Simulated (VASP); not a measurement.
Here is the system:

```xyz
6
Lattice="3.5549 0.0000 0.0000 -1.7775 3.0787 0.0000 0.0000 0.0000 28.5576" Properties=species:S:1:pos:R:3 pbc="T T T"
Te     0.0000     2.0524    12.3351
Te     0.0000     2.0524     8.7176
Te     1.7775     1.0262    19.8400
Te     1.7775     1.0262    16.2225
Mo     1.7775     1.0262    10.5252
Mo     0.0000     2.0524    18.0324
```

Computed with PBE GGA, VASP's PBE PAW potentials (set 64) (plane waves; VASP). Settings: PREC = Normal, 400 eV cut-off, 12×12×1 Γ-centred mesh, Gaussian smearing of 0.050 eV, potentials Te Mo_sv.

Question: What does the run give for the energy per atom (σ→0)?

Answer: 
```json
{
  "energy per atom (σ→0)": "-579.8 kJ/mol of atoms"
}
```

The absolute energy has meaning only against runs of the same code, potentials and settings.

The cell is a sheet with vacuum, built from MoTe2 (2H layered).
